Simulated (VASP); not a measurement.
# Li2Pt (P6/mmm) in VASP: further runs

The runs below take Li2Pt through single point, with PBEsol.

All numbers are computed with VASP 6.6.1; they aren't measurements. Logs are shortened: lines on timing, memory, paths and dates and some standing lists are left out, and cuts for length are marked.

## 1. The cell of the first run

It takes space group P6/mmm (No. 191, hexagonal). The conventional cell has a = 3.669 Å, b = 3.669 Å, c = 2.595 Å, α = 90.00°, β = 90.00°, γ = 120.00°. Within 3.3 Å of Pt (site symmetry 6/mmm) lie 12 Li at 2.48 Å and 2 Pt at 2.59 Å. Li (site symmetry -6m2) has 5 Li at 2.12 to 2.59 Å and 6 Pt at 2.48 Å within 2.8 Å.

## 2. Single point, PBEsol

Input file INCAR:

```
SYSTEM = Li2Pt
PREC     = Accurate       ! precision mode
ENCUT    = 520            ! plane-wave cutoff, eV
EDIFF    = 1E-6           ! SCF threshold, eV
ISMEAR   = -1             ! smearing method
SIGMA    = 0.1            ! smearing width, eV
LREAL    = .False.        ! projectors in reciprocal space
LASPH    = .True.         ! aspherical terms in the spheres
NELM     = 60             ! most SCF steps
ALGO     = Normal         ! electronic algorithm
ISIF     = 2              ! what is computed and relaxed
LWAVE    = .False.        ! write WAVECAR
LCHARG   = .False.        ! write CHGCAR
GGA      = PS             ! functional
NBANDS   = 15             ! bands
```

Input file KPOINTS:

```
Automatic mesh
0
Gamma
  8 8 7
  0 0 0
```

Input file POSCAR:

```
Li2Pt
1.0
    3.6694538681      0.0000000000      0.0000000000
   -1.8347269340      3.1778402678      0.0000000000
    0.0000000000      0.0000000000      2.5949388194
Pt Li
1 2
Direct
    0.0000000000      0.0000000000      0.0000000000
    0.3333333333      0.6666666667      0.5000000000
    0.6666666667      0.3333333333      0.5000000000
```

Potentials or basis: VASP PAW PBE potentials, release 64 (Pt, Li_sv).

Started as:

```sh
$ cat potpaw_PBE.64/Pt/POTCAR potpaw_PBE.64/Li_sv/POTCAR > POTCAR
$ mpirun -np 1 vasp_std > vasp.out
```

OUTCAR:

```text
SYSTEM = Li2Pt
   PREC = Accurate
   ENCUT = 520
   EDIFF = 1E-6
   ISMEAR = -1
   LREAL = .False.
   LASPH = .True.
   NELM = 60
   ISIF = 2
   GGA = PS

 ion  position               nearest neighbor table
   1  0.000  0.000  0.000-   2 2.48   3 2.48   2 2.48   3 2.48   2 2.48   2 2.48   3 2.48   3 2.48
                             3 2.48   3 2.48   2 2.48   2 2.48
   2  0.333  0.667  0.500-   3 2.12   3 2.12   3 2.12   1 2.48   1 2.48   1 2.48   1 2.48   1 2.48
                             1 2.48
   3  0.667  0.333  0.500-   2 2.12   2 2.12   2 2.12   1 2.48   1 2.48   1 2.48   1 2.48   1 2.48
                             1 2.48

  LATTYP: Found a hexagonal cell.
 ALAT       =     3.6694538681
 C/A-ratio  =     0.7071730325

  Lattice vectors:

 A1 = (   3.6694538681,   0.0000000000,   0.0000000000)
 A2 = (  -1.8347269340,   3.1778402678,   0.0000000000)
 A3 = (   0.0000000000,   0.0000000000,   2.5949388194)

Analysis of symmetry for initial positions (statically):
=====================================================================
 Subroutine PRICEL returns:
 Original cell was already a primitive cell.

 Routine SETGRP: Setting up the symmetry group for a
 hexagonal supercell.

 Subroutine GETGRP returns: Found 24 space group operations
 (whereof 24 operations were pure point group operations)
 out of a pool of 24 trial point group operations.

The static configuration has the point symmetry D_6h.

Analysis of symmetry for dynamics (positions and initial velocities):
=====================================================================
 Subroutine PRICEL returns:
 Original cell was already a primitive cell.

 Routine SETGRP: Setting up the symmetry group for a
 hexagonal supercell.

 Subroutine GETGRP returns: Found 24 space group operations
 (whereof 24 operations were pure point group operations)
 out of a pool of 24 trial point group operations.

The dynamic configuration has the point symmetry D_6h.

 Subroutine INISYM returns: Found 24 space group operations
 (whereof 24 operations are pure point group operations),
 and found     1 'primitive' translations

----------------------------------------------------------------------------------------

                                     Primitive cell

  volume of cell :      30.2594

  direct lattice vectors                    reciprocal lattice vectors
     3.669453868  0.000000000  0.000000000     0.272520118  0.157339563  0.000000000
    -1.834726934  3.177840268  0.000000000     0.000000000  0.314679127  0.000000000
[... 95 lines left out ...]
   POTIM  = 0.5000    time-step for ionic-motion
   TEBEG  =    0.0;   TEEND  =   0.0 temperature during run
   PSTRESS=    0.0 pullay stress
   NELECT =      16.0000    total number of electrons
   NUPDOWN=      -1.0000    fix difference up-down
   EMIN   =  10.00;   EMAX   =-10.00  energy-range for DOS
   EFERMI =   0.00;   METHOD = LEGACY
   ISMEAR =    -1;   SIGMA  =   0.10  broadening in eV -4-tet -1-fermi 0-gaus
   EFERMI_NEDOS =   21; number of points for ismear=-14 and -15
   IALGO  =     38    algorithm
   IMIX   =      4    mixing-type and parameters
     AMIX     =   0.40;   BMIX     =  1.00
     AMIX_MAG =   1.60;   BMIX_MAG =  1.00
  volume/ion in A,a.u.               =      10.09        68.07
  Fermi-wavevector in a.u.,A,eV,Ry     =   1.323817  2.501651 23.844094  1.752491
  Thomas-Fermi vector in A             =   2.453397
   LORBIT       =      0    0 simple, 1 ext, 2 COOP (PROOUT), +10 PAW based schemes
   GGA     = PS    functional components
   LHFCALC =     F    Hartree Fock is set to
   AEXX    =    0.0000 exact exchange contribution
   IVDW    =     0    specifies the selected vdW correction
   LEPSILON=     F    determine dielectric tensor
   LRPA    =     F    only Hartree local field effects (RPA)
 non-spin polarized calculation
  energy-cutoff  :      520.00
  volume of cell :       30.26
 maximum number of plane-waves:       826
 NGX is ok and might be reduce to    28
   NGX = 13   NGY = 13   NGZ =  9

 number of electron      15.9999998 magnetization

 Free energy of the ion-electron system (eV)
  ---------------------------------------------------
  ext. energy  EPLUGINS =         0.00000000
  ---------------------------------------------------
  free energy    TOTEN  =       -11.54802126 eV

  energy without entropy =      -11.49755847  energy(sigma->0) =      -11.52278987

 E-fermi :   7.6920     XC(G=0): -11.6884

 val. band max:        7.6891226258   @ k =   0.2500   0.2500   0.4286
 cond. band min:       7.6932915863   @ k =   0.3750   0.1250   0.4286
 fundamental gap:      0.0041689605
 Fermi energy:         7.6919901585

 k-point     1 :       0.0000    0.0000    0.0000
  band No.  band energies     occupation
      1     -37.0203      2.00000
      2     -36.6556      2.00000
      3       0.2273      2.00000
      4       2.4899      2.00000
      5       3.6056      2.00000
      6       3.6056      2.00000
      7       6.8385      1.99961
      8       6.8385      1.99961
      9      13.3284      0.00000
     10      13.3284      0.00000
     11      16.4625      0.00000
     12      16.4625      0.00000
     13      18.5631      0.00000
     14      19.2053      0.00000
[... 401 lines left out ...]
      2     -36.7243      2.00000
      3       3.0908      2.00000
      4       3.6217      2.00000
      5       3.9031      2.00000
      6       4.6911      2.00000
      7       5.2225      2.00000
      8       5.4731      2.00000
      9       9.2265      0.00000
     10      12.8979      0.00000
     11      16.1033      0.00000
     12      18.1391      0.00000
     13      18.9142      0.00000
     14      21.6219      0.00000
     15      24.0354      0.00000

 [... further k-points ...]
[... 5 lines left out ...]
  --------------------------------------------------------------------------------------
  -------------------------------------------------------------------------------------
  Total        5.7313173      5.7313173      5.6808407      0.0000000      0.0000000      0.0000000
  in kB      303.4620721    303.4620721    300.7894303      0.0000000      0.0000000      0.0000000
  external PRESSURE =     302.5711915 kB  Pullay stress =       0.0000000 kB

 VOLUME and BASIS-vectors are now :
 -----------------------------------------------------------------------------
  energy-cutoff  :      520.00
  volume of cell :       30.26
      direct lattice vectors                 reciprocal lattice vectors
     3.669453868  0.000000000  0.000000000     0.272520118  0.157339563  0.000000000
    -1.834726934  3.177840268  0.000000000     0.000000000  0.314679127  0.000000000
     0.000000000  0.000000000  2.594938819     0.000000000  0.000000000  0.385365540

 POSITION                                       TOTAL-FORCE (eV/Angst)
 -----------------------------------------------------------------------------------
      0.00000      0.00000      0.00000         0.000000      0.000000      0.000000
     -0.00000      2.11856      1.29747         0.000000     -0.000000      0.000000
      1.83473      1.05928      1.29747        -0.000000      0.000000      0.000000
 -----------------------------------------------------------------------------------
    total drift:                               -0.000000      0.000000     -0.000000

  FREE ENERGIE OF THE ION-ELECTRON SYSTEM (eV)
  ---------------------------------------------------
  free  energy   TOTEN  =       -11.5480212589 eV

  energy  without entropy=      -11.4975584720  energy(sigma->0) =      -11.52278987
```

stdout:

```text
POSCAR found type information on POSCAR PtLi
 POSCAR found :  2 types and       3 ions
 scaLAPACK will be used
 -----------------------------------------------------------------------------
|                                                                             |
|                                                                             |
|     You enforced a specific xc type in the INCAR file but a different       |
|     I HOPE YOU KNOW WHAT YOU ARE DOING!                                     |
|                                                                             |
 -----------------------------------------------------------------------------

 LDA part: xc-table for (Slater+PW92), standard interpolation
 POSCAR, INCAR and KPOINTS ok, starting setup
 FFT: planning ... GRIDC
 FFT: planning ... GRID_SOFT
 FFT: planning ... GRID
 WAVECAR not read
 entering main loop
```

Run time: 8.5 s. Hardware: 1 thread of Intel Xeon 6975P-C (Granite Rapids), shared host; peak memory 0.14 GiB.

Results:

```yaml
Free_energy: -11.5480 eV
Band_gap_on_the_k_mesh: zero (bands 8 and 9 overlap by 0.99 eV)
```

Caveat: the cutoff is under 1.25 times the usual one of these potentials, so pressure, stress and relaxed cells hold a basis-set (Pulay) error; the PAW data sets were made with another functional, which shifts forces and pressure a little; spin-orbit coupling is left out, which moves the levels of the heavy elements.

## 3. Single point, PBEsol

This run uses another cell than the first one, of 10.78 Å³/atom.

Input file INCAR:

```
  PREC = Accurate
  ENCUT = 520
  EDIFF = 1E-6
  ISMEAR = -1
  SIGMA = 0.1
  LREAL = False
  LASPH = True
  NELM = 80
  ALGO = Normal
  ISIF = 2
  LWAVE = False
  LCHARG = False
  GGA = PS
  NBANDS = 15
```

Input file KPOINTS:

```
Automatic mesh
0
Gamma
  8 8 7
```

Input file POSCAR:

```
Li2Pt
1.0
    3.7872895552      0.0000000000      0.0000000000
   -1.8936447776      3.2798889663      0.0000000000
    0.0000000000      0.0000000000      2.6032398524
Pt Li
1 2
Direct
    0.0000000000      0.0000000000      0.0000000000
    0.3333333333      0.6666666667      0.5000000000
    0.6666666667      0.3333333333      0.5000000000
```

Potentials or basis: VASP PAW PBE potentials, release 64 (Pt, Li_sv).

Started as:

```sh
$ cat potpaw_PBE.64/Pt/POTCAR potpaw_PBE.64/Li_sv/POTCAR > POTCAR
$ mpirun -np 1 vasp_std > vasp.out
```

It took 7.9 s on 1 thread of Intel Xeon 6975P-C (Granite Rapids), shared host; peak memory 0.15 GiB.

The run converged. Its results:

```yaml
Free_energy: -11.8768 eV
Band_gap_on_the_k_mesh: zero (bands 8 and 9 overlap by 1.00 eV)
```

Levels at points of the mesh, in eV from the Fermi level:
```tsv
k point	band 6	band 7	band 8	band 9	band 10	band 11
(0.00, 0.00, 0.00)	-3.94	-0.82	-0.82	5.09	5.09	8.14
(0.50, 0.00, 0.00)	-2.17	-1.84	-1.13	-0.88	0.82	10.41
```

Caveat: the cutoff is under 1.25 times the usual one of these potentials, so pressure, stress and relaxed cells hold a basis-set (Pulay) error; the PAW data sets were made with another functional, which shifts forces and pressure a little; spin-orbit coupling is left out, which moves the levels of the heavy elements.

## 4. Single point, PBEsol

This run uses another cell than the first one, of 11.76 Å³/atom.

Input file INCAR:

```
SYSTEM = Li2Pt
PREC     = Accurate       ! precision mode
ENCUT    = 520            ! plane-wave cutoff, eV
EDIFF    = 1E-6           ! SCF threshold, eV
ISMEAR   = -1             ! smearing method
SIGMA    = 0.1            ! smearing width, eV
LREAL    = .False.        ! projectors in reciprocal space
LASPH    = .True.         ! aspherical terms in the spheres
NELM     = 80             ! most SCF steps
ALGO     = Normal         ! electronic algorithm
ISIF     = 2              ! what is computed and relaxed
LWAVE    = .False.        ! write WAVECAR
LCHARG   = .False.        ! write CHGCAR
GGA      = PS             ! functional
NBANDS   = 15             ! bands
```

Input file KPOINTS:

```
regular mesh
0
Gamma
  8 8 7
  0 0 0
```

Input file POSCAR:

```
Li2Pt
1.0
    3.9537461631      0.0000000000      0.0000000000
   -1.9768730815      3.4240446173      0.0000000000
    0.0000000000      0.0000000000      2.6064995643
Pt Li
1 2
Direct
    0.0000000000      0.0000000000      0.0000000000
    0.3333333333      0.6666666667      0.5000000000
    0.6666666667      0.3333333333      0.5000000000
```

Potentials or basis: VASP PAW PBE potentials, release 64 (Pt, Li_sv).

Started as:

```sh
$ cat potpaw_PBE.64/Pt/POTCAR potpaw_PBE.64/Li_sv/POTCAR > POTCAR
$ mpirun -np 1 vasp_std > vasp.out
```

OUTCAR:

```text
SYSTEM = Li2Pt
   PREC = Accurate
   ENCUT = 520
   EDIFF = 1E-6
   ISMEAR = -1
   LREAL = .False.
   LASPH = .True.
   NELM = 80
   ISIF = 2
   GGA = PS

 ion  position               nearest neighbor table
   1  0.000  0.000  0.000-   2 2.63   3 2.63   2 2.63   3 2.63   2 2.63   2 2.63   3 2.63   3 2.63
                             3 2.63   3 2.63   2 2.63   2 2.63
   2  0.333  0.667  0.500-   3 2.28   3 2.28   3 2.28   1 2.63   1 2.63   1 2.63   1 2.63   1 2.63
                             1 2.63
   3  0.667  0.333  0.500-   2 2.28   2 2.28   2 2.28   1 2.63   1 2.63   1 2.63   1 2.63   1 2.63
[... 625 lines left out ...]
     15      21.1680      0.00000

 [... further k-points ...]
[... 5 lines left out ...]
  --------------------------------------------------------------------------------------
  -------------------------------------------------------------------------------------
  Total        2.2001807      2.2001807      2.1814487      0.0000000     -0.0000000      0.0000000
  in kB       99.8994471     99.8994471     99.0489165      0.0000000     -0.0000000      0.0000000
  external PRESSURE =      99.6159369 kB  Pullay stress =       0.0000000 kB

 VOLUME and BASIS-vectors are now :
 -----------------------------------------------------------------------------
  energy-cutoff  :      520.00
  volume of cell :       35.29
      direct lattice vectors                 reciprocal lattice vectors
     3.953746163  0.000000000  0.000000000     0.252924684  0.146026135  0.000000000
    -1.976873081  3.424044617  0.000000000     0.000000000  0.292052269  0.000000000
     0.000000000  0.000000000  2.606499564     0.000000000  0.000000000  0.383656308

 POSITION                                       TOTAL-FORCE (eV/Angst)
 -----------------------------------------------------------------------------------
      0.00000      0.00000      0.00000        -0.000000      0.000000      0.000000
     -0.00000      2.28270      1.30325         0.000000     -0.000000      0.000000
      1.97687      1.14135      1.30325        -0.000000      0.000000      0.000000
 -----------------------------------------------------------------------------------
    total drift:                                0.000000      0.000000      0.000000

  FREE ENERGIE OF THE ION-ELECTRON SYSTEM (eV)
  ---------------------------------------------------
  free  energy   TOTEN  =       -12.1523489830 eV

  energy  without entropy=      -12.1004020382  energy(sigma->0) =      -12.12637551
```

OSZICAR:

```text
N       E                     dE             d eps       ncg     rms          rms(c)
DAV:   1     0.773098799079E+02    0.77310E+02   -0.73236E+03  1216   0.113E+03
DAV:   2    -0.569959456282E+01   -0.83009E+02   -0.76301E+02  1466   0.248E+02
DAV:   3    -0.129491292842E+02   -0.72495E+01   -0.70541E+01  2231   0.492E+01
DAV:   4    -0.130508916578E+02   -0.10176E+00   -0.10167E+00  1389   0.803E+00
DAV:   5    -0.130526384428E+02   -0.17468E-02   -0.17467E-02  1765   0.760E-01    0.908E+00
DAV:   6    -0.123681052992E+02    0.68453E+00   -0.31912E+00  1312   0.151E+01    0.275E+00
DAV:   7    -0.121690337255E+02    0.19907E+00   -0.33517E-01  1284   0.526E+00    0.117E+00
DAV:   8    -0.121547276997E+02    0.14306E-01   -0.21435E-02  1667   0.106E+00    0.542E-01
DAV:   9    -0.121522534408E+02    0.24743E-02   -0.77029E-03  1509   0.741E-01    0.890E-02
DAV:  10    -0.121523383403E+02   -0.84900E-04   -0.14510E-04  1581   0.107E-01    0.270E-02
DAV:  11    -0.121523491161E+02   -0.10776E-04   -0.20501E-05  1739   0.392E-02    0.354E-03
DAV:  12    -0.121523489830E+02    0.13303E-06   -0.46208E-07  1367   0.678E-03
   1 F= -.12152349E+02 E0= -.12126376E+02  d E =-.519469E-01
```

stdout:

```text
POSCAR found type information on POSCAR PtLi
 POSCAR found :  2 types and       3 ions
 scaLAPACK will be used
 -----------------------------------------------------------------------------
|                                                                             |
|                                                                             |
|     You enforced a specific xc type in the INCAR file but a different       |
|     I HOPE YOU KNOW WHAT YOU ARE DOING!                                     |
|                                                                             |
 -----------------------------------------------------------------------------

 LDA part: xc-table for (Slater+PW92), standard interpolation
 POSCAR, INCAR and KPOINTS ok, starting setup
 FFT: planning ... GRIDC
 FFT: planning ... GRID_SOFT
 FFT: planning ... GRID
 WAVECAR not read
 entering main loop
```

Wall time 9.1 s (1 thread of Intel Xeon 6975P-C (Granite Rapids), shared host); peak memory 0.15 GiB.

Results:

```yaml
Free_energy: -12.1523 eV
Band_gap_on_the_k_mesh: zero (bands 8 and 9 overlap by 1.05 eV)
```

Caveat: the cutoff is under 1.25 times the usual one of these potentials, so pressure, stress and relaxed cells hold a basis-set (Pulay) error; the PAW data sets were made with another functional, which shifts forces and pressure a little; spin-orbit coupling is left out, which moves the levels of the heavy elements.

## 5. Overview

| cell | gap on the mesh (eV) |
| --- | --- |
| a = 3.669, b = 3.669, c = 2.595 Å, angles 90.0, 90.0, 120.0°, 3 atoms | none |
| a = 3.787, b = 3.787, c = 2.603 Å, angles 90.0, 90.0, 120.0°, 3 atoms | none |
| a = 3.954, b = 3.954, c = 2.606 Å, angles 90.0, 90.0, 120.0°, 3 atoms | none |

Alike in all rows: task single point; level PBEsol; potentials or basis VASP PAW PBE potentials, release 64 (Pt, Li_sv); no spin polarisation; k mesh 8 × 8 × 7; cutoff (eV) 520; smearing fermi-dirac 0.1 eV.

Caveats: the cutoff is under 1.25 times the usual one of these potentials, so pressure, stress and relaxed cells hold a basis-set (Pulay) error; the PAW data sets were made with another functional, which shifts forces and pressure a little; spin-orbit coupling is left out, which moves the levels of the heavy elements.

Total energies depend on the potentials used, so only differences within one code and one set of settings carry meaning.
